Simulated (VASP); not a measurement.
Consider the following.

```
CELL_PARAMETERS angstrom
      1.79831    -3.11476     0.00000
      1.79831     3.11476     0.00000
      0.00000     0.00000     5.33681
ATOMIC_POSITIONS crystal
  Mn 0.00000 0.00000 0.50000
  Mn 0.00000 0.00000 0.00000
  As 0.33333 0.66667 0.25000
  As 0.66667 0.33333 0.75000
```
Starting moments (μB, in the order of the record's atoms Mn Mn As As): 2.5 2.5 -0.1 -0.1.

All values below come from vdW-DF-cx, VASP's PBE PAW potentials (set 64) (plane waves; VASP 6.6.1). Settings: 520 eV cut-off, Gaussian smearing of 0.050 eV, potentials Mn_pv As.

Give the spin-up energies of bands 10 to 23 at the high-symmetry points, in eV from the Fermi level.

| band | Γ | M | K | A | L | H |
|---|---|---|---|---|---|---|
| 10 | -4.46 | -4.43 | -5.38 | -3.90 | -6.55 | -5.86 |
| 11 | -4.46 | -4.32 | -5.38 | -3.62 | -3.69 | -5.00 |
| 12 | -3.46 | -4.11 | -3.95 | -3.62 | -3.69 | -5.00 |
| 13 | -2.81 | -3.65 | -3.95 | -3.62 | -3.46 | -3.57 |
| 14 | -2.81 | -3.57 | -2.73 | -3.62 | -3.46 | -3.57 |
| 15 | -2.43 | -2.39 | -2.48 | -2.26 | -2.22 | -2.21 |
| 16 | -2.43 | -2.02 | -1.88 | -2.26 | -2.22 | -2.21 |
| 17 | -1.27 | -1.80 | -1.88 | -2.26 | -1.86 | -1.85 |
| 18 | -1.27 | -1.77 | -1.48 | -2.26 | -1.86 | -1.85 |
| 19 | 0.45 | -1.61 | -1.48 | -0.46 | -1.53 | -1.00 |
| 20 | 0.68 | -1.32 | -1.19 | -0.46 | -1.53 | -1.00 |
| 21 | 0.68 | -1.12 | -0.07 | 2.64 | 0.87 | -0.99 |
| 22 | 2.09 | 0.25 | -0.07 | 2.64 | 0.87 | -0.99 |
| 23 | 3.60 | 1.93 | 0.97 | 2.64 | 2.14 | 3.60 |

Give the spin-down energies of bands 10 to 23 at the high-symmetry points, in eV from the Fermi level.

```csv
band,Γ,M,K,A,L,H
10,-3.45,-4.04,-4.82,-3.19,-6.28,-5.55
11,-3.45,-3.54,-4.82,-2.46,-2.81,-4.71
12,-1.77,-3.53,-3.30,-2.46,-2.81,-4.71
13,-0.72,-3.23,-3.30,-2.46,-2.53,-2.46
14,-0.72,-2.29,-2.61,-2.46,-2.53,-2.46
15,-0.36,-1.96,-0.63,-0.04,-0.42,0.09
16,-0.36,0.36,0.35,-0.04,-0.42,0.09
17,0.72,0.42,0.35,-0.04,0.61,0.14
18,0.72,0.43,0.79,-0.04,0.61,0.14
19,1.09,0.58,0.85,0.74,0.73,1.02
20,1.09,1.16,0.85,0.74,0.73,1.02
21,2.03,1.17,1.68,3.56,2.13,1.29
22,2.67,2.09,1.68,3.56,2.13,1.29
23,4.03,3.61,2.54,3.56,3.41,4.54
```

It has no gap at this level: it comes out as a metal or semimetal.

The compound is MnAs in the NiAs type structure. It was relaxed first, which changed the volume by -12 %.
